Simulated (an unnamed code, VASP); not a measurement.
# CaLa2Al4Si4O18 (lanthanum aluminosilicate glass) in two plane-wave programs, part 2 of 3

Wanted: the spread between two codes on one cell, functional and k mesh. Of the first pair: The structure shown is the start of the unnamed-code relaxation below; VASP solves that cell, so the two are compared at the walk's first step.

VASP 6.6.1 and the unnamed code.

So far: The structure; the unnamed code: relaxation, PBE.

## (3) VASP: single point, PBE, start cell, pair 1

Level of this step: PBE; plane waves and PAW (Si, La, Al, Ca_sv, O) (VASP).

The same cell, functional, mesh and smearing now go to VASP, with its own data sets.

Lines of VASP's logs that name or quote its potential files are left out.

Input file INCAR:

```
SYSTEM = CaLa2Al4Si4O18
PREC = Accurate
ENCUT = 520
EDIFF = 1E-06
NELM = 200
ISMEAR = -1
SIGMA = 0.05
LREAL = .FALSE.
ALGO = Normal
GGA = PE
NBANDS = 104
LASPH = .TRUE.
LORBIT = 11
LWAVE = .FALSE.
LCHARG = .FALSE.
ISIF = 2
GGA_COMPAT = .FALSE.
EFERMI = MIDGAP
LMAXMIX = 6
KPAR = 4
```

Input file POSCAR:

```
CaLa2Al4Si4O18
1.0
    7.2207460000      0.0000000000      0.0000000000
    0.0000000000      7.2207460000      0.0000000000
    0.0000000000      0.0000000000      7.2207460000
Si La Al Ca O
4 2 4 1 18
Direct
    0.4528130473      0.4402989663      0.7720120608
    0.6979560007      0.8087129779      0.1088449864
    0.2094700464      0.2763170177      0.0929899764
    0.1617650032      0.7431769515      0.7161449800
    0.1883100444      0.7963070575      0.1671270531
    0.2255610431      0.1167700678      0.5388419701
    0.7097219595      0.1505309839      0.3844829883
    0.4686690267      0.5222870324      0.3450150442
    0.8744740502      0.4934639717      0.9446910333
    0.5811150261      0.8116420381      0.6693999484
    0.8283689802      0.1231050088      0.8136639898
    0.2523480261      0.1024640667      0.2118070626
    0.5095769883      0.7194849396      0.1762669674
    0.3369619981      0.3055210639      0.9063130042
    0.0225509940      0.5836629622      0.7735879368
    0.3810989889      0.4040390010      0.5667770338
    0.6897479845      0.8414270492      0.8824269681
    0.9092200446      0.2114990612      0.5134890495
    0.1157589534      0.9311529584      0.8174270359
    0.7550279431      0.9912740318      0.2107260109
    0.3761740130      0.6726349327      0.7794299924
    0.5716340112      0.0315410624      0.5723199514
    0.8724540373      0.6603150145      0.1234409852
    0.6234149491      0.3480410473      0.2822529694
    0.1705819593      0.7726719649      0.4991769548
    0.6645429710      0.4321110312      0.8364890553
    0.9928550319      0.3005309978      0.0289809391
    0.2450749549      0.4649640079      0.2162459391
    0.6427780454      0.6572419249      0.5072160134
```

Input file KPOINTS:

```
Automatic mesh
0
Gamma
2 2 2
0 0 0
```

The projector-augmented-wave data sets are Si, La, Al, Ca_sv and O (PBE family, release 64).

Run with:

```sh
> mpirun -np 4 vasp_std
```

Numbers of over 12 decimals in the logs are rounded to 6 here.

Log:

```text
[banner, memory and clock lines left out]
running    4 mpi-ranks, on    1 nodes
 distrk:  each k-point on    1 cores,    4 groups
 distr:  one band on    1 cores,    1 groups

 POSCAR found type information on POSCAR SiLaAlCaO
 POSCAR found :  5 types and      29 ions
|                                                                             |
|               ----> ADVICE to this user running VASP <----                  |
|                                                                             |
|     You have a (more or less) 'large supercell' and for larger cells it     |
|     might be more efficient to use real-space projection operators.         |
|     Therefore, try LREAL= Auto in the INCAR file.                           |
|     Mind: For very accurate calculation, you might also keep the            |
|     reciprocal projection scheme (i.e. LREAL=.FALSE.).                      |
|                                                                             |

 LDA part: xc-table for (Slater+PW92), standard interpolation
 POSCAR, INCAR and KPOINTS ok, starting setup
 FFT: planning ... GRIDC
 FFT: planning ... GRID_SOFT
 FFT: planning ... GRID
 WAVECAR not read
 entering main loop
       N       E                     dE             d eps       ncg     rms          rms(c)
DAV:   1     0.245456547172E+04    0.24546E+04   -0.69906E+04  1880   0.196E+03
DAV:   2     0.390797017048E+03   -0.20638E+04   -0.19046E+04  2000   0.558E+02
DAV:   3    -0.166851794149E+03   -0.55765E+03   -0.50167E+03  2200   0.238E+02
DAV:   4    -0.248855324881E+03   -0.82004E+02   -0.81096E+02  2528   0.903E+01
DAV:   5    -0.252314847819E+03   -0.34595E+01   -0.34502E+01  2920   0.249E+01    0.397E+01
DAV:   6    -0.219672724055E+03    0.32642E+02   -0.17738E+02  2216   0.405E+01    0.173E+01
DAV:   7    -0.220174399512E+03   -0.50168E+00   -0.11397E+01  2928   0.146E+01    0.788E+00
DAV:   8    -0.220078726638E+03    0.95673E-01   -0.12699E+00  2616   0.480E+00    0.280E+00
DAV:   9    -0.220072112926E+03    0.66137E-02   -0.30561E-01  2760   0.244E+00    0.758E-01
DAV:  10    -0.220086542166E+03   -0.14429E-01   -0.77157E-02  2504   0.110E+00    0.420E-01
DAV:  11    -0.220090239564E+03   -0.36974E-02   -0.87660E-03  2552   0.436E-01    0.247E-01
DAV:  12    -0.220091863055E+03   -0.16235E-02   -0.47941E-03  2288   0.274E-01    0.823E-02
DAV:  13    -0.220092093425E+03   -0.23037E-03   -0.69226E-04  2504   0.120E-01    0.470E-02
DAV:  14    -0.220092129676E+03   -0.36251E-04   -0.51252E-04  2192   0.863E-02    0.222E-02
DAV:  15    -0.220092141009E+03   -0.11333E-04   -0.71133E-05  2400   0.398E-02    0.150E-02
DAV:  16    -0.220092142196E+03   -0.11865E-05   -0.29979E-05  2312   0.213E-02    0.617E-03
DAV:  17    -0.220092143039E+03   -0.84304E-06   -0.63509E-06  1928   0.105E-02
   1 F= -.22009214E+03 E0= -.22009214E+03  d E =-.238307E-10
```

From OUTCAR (step 3):

```text
ion  position               nearest neighbor table
   1  0.453  0.440  0.772-  16 1.59  26 1.60  14 1.61  21 1.77  10 2.93   4 3.06   3 3.14   8 3.14
                             6 3.31
   2  0.698  0.809  0.109-  20 1.56  13 1.58  17 1.65  23 1.66   9 2.87   8 3.15   7 3.17
   3  0.209  0.276  0.093-  12 1.55  27 1.64  14 1.65  28 1.65   9 3.08   1 3.14   8 3.16
   4  0.162  0.743  0.716-  19 1.58  25 1.58  15 1.58  21 1.69   6 3.02   1 3.06  10 3.09   9 3.21
                             5 3.28
   5  0.188  0.796  0.167-  12 2.28  13 2.39  25 2.41  28 2.45  23 2.50  19 2.76   8 3.11   4 3.28
                             6 3.55
   6  0.226  0.117  0.539-  16 2.37  12 2.37  18 2.39  25 2.53  19 2.54  22 2.58   4 3.02   1 3.31
                            10 3.51   5 3.55
   7  0.710  0.151  0.384-  24 1.72  20 1.73  18 1.77  22 1.89   2 3.17   8 3.21  11 3.22  10 3.33

  LATTYP: Found a simple cubic cell.
 ALAT       =     7.2207460000

 Subroutine GETGRP returns: Found  1 space group operations
 (whereof  1 operations were pure point group operations)

The static configuration has the point symmetry C_1 .

 Found      8 irreducible k-points:

   k-points           NKPTS =      8   k-points in BZ     NKDIM =      8   number of bands    NBANDS=    104

   dimension x,y,z NGX =    54 NGY =   54 NGZ =   54
   dimension x,y,z NGXF=   108 NGYF=  108 NGZF=  108

   ENCUT  =  520.0 eV  38.22 Ry    6.18 a.u.  13.43 13.43 13.43*2*pi/ulx,y,z

   NELECT =     168.0000    total number of electrons

 k-points in reciprocal lattice and weights: Automatic mesh
   0.00000000  0.00000000  0.00000000       0.125
   0.50000000  0.00000000  0.00000000       0.125
   0.00000000  0.50000000  0.00000000       0.125
   0.00000000  0.00000000  0.50000000       0.125
   0.50000000  0.50000000  0.00000000       0.125
   0.00000000  0.50000000  0.50000000       0.125
   0.50000000  0.00000000  0.50000000       0.125
   0.50000000  0.50000000  0.50000000       0.125

 average (electrostatic) potential at core
       1 -85.6025       2 -84.5307       3 -85.2573       4 -84.7267       5 -98.9697
       6 -98.4307       7 -73.4646       8 -74.1614       9 -74.8777      10 -74.1635
      11 -43.9998      12 -71.5151      13 -70.7248      14 -71.7903      15 -70.1611
      16 -70.6281      17 -70.7957      18 -68.6744      19 -70.9388      20 -70.3394
      21 -72.1287      22 -70.1404      23 -70.4947      24 -67.9578      25 -70.7154
      26 -71.0356      27 -70.8522      28 -70.4617      29 -67.8275

 E-fermi :   5.8710

 k-point     1 :       0.0000    0.0000    0.0000
  band No.  band energies     occupation
    ...
     80       3.3018      2.00000
     81       3.7707      2.00000
     82       3.8468      2.00000
     83       4.2923      2.00000
     84       4.5116      2.00000
     85       7.1856      0.00000
     86       7.2446      0.00000
     87       7.3034      0.00000
     88       7.4233      0.00000
     89       7.4490      0.00000
    ...

 k-point     2 :       0.5000    0.0000    0.0000
  band No.  band energies     occupation
    ...
     80       3.4017      2.00000
     81       3.7717      2.00000
     82       3.7849      2.00000
     83       4.2925      2.00000
     84       4.5397      2.00000
     85       7.1966      0.00000
     86       7.2858      0.00000
     87       7.3533      0.00000
     88       7.4428      0.00000
     89       7.4580      0.00000
    ...

 k-point     3 :       0.0000    0.5000    0.0000
  band No.  band energies     occupation
    ...
     80       3.2656      2.00000
     81       3.7832      2.00000
     82       3.8703      2.00000
     83       4.3205      2.00000
     84       4.5139      2.00000
     85       7.1599      0.00000
     86       7.2708      0.00000
     87       7.3426      0.00000
     88       7.4434      0.00000
     89       7.4521      0.00000
    ...

  Total        4.1712505     27.1784461     11.5446354      1.4746859      7.1278348     -1.0048457
  in kB       17.7513199    115.6615481     49.1297549      6.2757249     30.3334635     -4.2762567
  external PRESSURE =      60.8475409 kB  Pullay stress =       0.0000000 kB

  energy-cutoff  :      520.00
  volume of cell :      376.48
      direct lattice vectors                 reciprocal lattice vectors
     7.220746000  0.000000000  0.000000000     0.138489846  0.000000000  0.000000000
     0.000000000  7.220746000  0.000000000     0.000000000  0.138489846  0.000000000
     0.000000000  0.000000000  7.220746000     0.000000000  0.000000000  0.138489846

 POSITION                                       TOTAL-FORCE (eV/Angst)
 -----------------------------------------------------------------------------------
      3.26965      3.17929      5.57450         0.466566      1.951177     -0.220435
      5.03976      5.83951      0.78594         1.218416     -1.122293     -0.409249
      1.51253      1.99522      0.67146        -0.753127      4.210738     -0.897647
      1.16806      5.36629      5.17110        -1.081463     -3.085135     -0.325751
      1.35974      5.74993      1.20678        -1.388240     -1.542486     -0.642849
      1.62872      0.84317      3.89084        -1.097266      2.040337      0.452774
      5.12472      1.08695      2.77625         0.349955      1.314076      0.727275
      3.38414      3.77130      2.49127         3.180032     -0.565835      1.396177
      6.31436      3.56318      6.82137         0.006194      1.388093      0.006251
      4.19608      5.86066      4.83357         0.364072     -1.149971     -0.664999
      5.98144      0.88891      5.87526        -0.389933     -0.308097     -0.465499
      1.82214      0.73987      1.52941         0.381906     -2.124886      0.776569
      3.67953      5.19522      1.27278        -2.548170     -0.628419      0.223655
      2.43312      2.20609      6.54426        -0.390440     -1.175236     -0.175478
      0.16283      4.21448      5.58588        -0.174847     -0.680892      0.797283
      2.75182      2.91746      4.09255        -0.484559     -0.913966     -0.849714
      4.98050      6.07573      6.37178         0.071871      0.967258      0.258924
      6.56525      1.52718      3.70777         1.444956     -1.517751      1.024469
      0.83587      6.72362      5.90243         0.195697      2.159490      1.185082
      5.45187      7.15774      1.52160         0.805799      0.781938     -0.240631
      2.71626      4.85693      5.62807         0.432517      0.242435      1.210481
      4.12762      0.22775      4.13258        -0.620182      1.078102      0.066665
      6.29977      4.76797      0.89134         0.254524      0.233042     -0.096313
      4.50152      2.51312      2.03808        -0.879249     -0.716332     -0.560901
      1.23173      5.57927      3.60443         0.811514      1.284891     -2.363188
      4.79850      3.12016      6.04008         0.588993     -0.797180      0.421080
      7.16915      2.17006      0.20926        -0.025626     -1.288462     -0.616944
      1.76962      3.35739      1.56146         0.717213      0.631041      0.645792
      4.64134      4.74578      3.66248        -1.457124     -0.665675     -0.662880
 -----------------------------------------------------------------------------------
    total drift:                                0.002192     -0.000042      0.002558

  FREE ENERGIE OF THE ION-ELECTRON SYSTEM (eV)
  ---------------------------------------------------
  free  energy   TOTEN  =      -220.0921430390 eV

  energy  without entropy=     -220.0921430390  energy(sigma->0) =     -220.09214304

 total charge
# of ion       s       p       d       f       tot
--------------------------------------------------
    1        0.652   0.985   0.000   0.000   1.637
    2        0.669   1.044   0.000   0.000   1.713
    3        0.660   1.018   0.000   0.000   1.678
    4        0.682   1.078   0.000   0.000   1.760
    5        2.015   5.712   0.562   0.230   8.519
    6        2.017   5.708   0.589   0.239   8.554
    7        0.346   0.439   0.000   0.000   0.784
    8        0.316   0.384   0.000   0.000   0.700
    9        0.341   0.447   0.000   0.000   0.788
   10        0.368   0.468   0.000   0.000   0.837
   11        2.030   5.866   0.260   0.000   8.157
   12        1.570   3.643   0.000   0.000   5.213
   13        1.557   3.652   0.000   0.000   5.209
   14        1.548   3.697   0.000   0.000   5.245
   15        1.555   3.645   0.000   0.000   5.200
   16        1.563   3.639   0.000   0.000   5.202
   17        1.551   3.660   0.000   0.000   5.211
   18        1.558   3.478   0.000   0.000   5.035
   19        1.561   3.579   0.000   0.000   5.140
   20        1.556   3.673   0.000   0.000   5.228
   21        1.551   3.647   0.000   0.000   5.199
   22        1.550   3.558   0.000   0.000   5.107
   23        1.558   3.624   0.000   0.000   5.181
   24        1.550   3.580   0.000   0.000   5.129
   25        1.563   3.581   0.000   0.000   5.144
   26        1.546   3.657   0.000   0.000   5.203
   27        1.550   3.654   0.000   0.000   5.204
   28        1.552   3.608   0.000   0.000   5.160
   29        1.560   3.512   0.000   0.000   5.073
--------------------------------------------------
tot         38.096  88.235   1.412   0.470 128.212

[... 3 further parts left out ...]
```

The run ends at a pressure of 6.08 GPa, with forces up to 4.4 eV/Å.

## (4) Side by side

Known differences besides the potentials themselves: the cutoff is 420 eV in the unnamed code and 520 eV in VASP. Total energies have different zeros and are not compared.

Forces on 9 of the 29 atoms, those with the largest forces and the largest differences (eV/Å; atoms numbered as in POSCAR):

| atom | unnamed code x, y, z | VASP x, y, z |
| --- | --- | --- |
| Si3 | -0.753, 4.217, -0.871 | -0.753, 4.211, -0.898 |
| Si4 | -1.106, -3.053, -0.324 | -1.081, -3.085, -0.326 |
| La6 | -1.095, 2.026, 0.473 | -1.097, 2.040, 0.453 |
| Al8 | 3.212, -0.582, 1.405 | 3.180, -0.566, 1.396 |
| O12 | 0.379, -2.042, 0.726 | 0.382, -2.125, 0.777 |
| O13 | -2.478, -0.598, 0.195 | -2.548, -0.628, 0.224 |
| O16 | -0.459, -0.899, -0.761 | -0.485, -0.914, -0.850 |
| O19 | 0.199, 2.090, 1.145 | 0.196, 2.159, 1.185 |
| O25 | 0.798, 1.263, -2.272 | 0.812, 1.285, -2.363 |

The forces differ by 32 meV/Å r.m.s., which is 2.7 % of the r.m.s. force of 1.161 eV/Å (both taken over all components).

## (5) the unnamed code: relaxation, PBE

This run makes the geometry at which the two programs are then compared. The cell compared in this pair holds 383.58 Å³, against 376.48 Å³ for the pair before.

The structure compared here is the end of the unnamed-code relaxation.

This is the run of step 2 again, met here at its other cell.

(Part 2 of 3 ends here.)

[Lines on the potential files, build, host, timing and source positions are cut from VASP's logs without a mark.]

[Logs are printed without paths, hosts, clocks, repeated set-up lines and the standing remarks that a program may print on its own settings, such as how far it seeks lower states.]

[Hosts, paths, dates, database ids (printed as entryN), source tags and the programs' standing remarks are cut or masked in the printed files.]

[VASP runs that did not converge can be left out without a line of their own.]
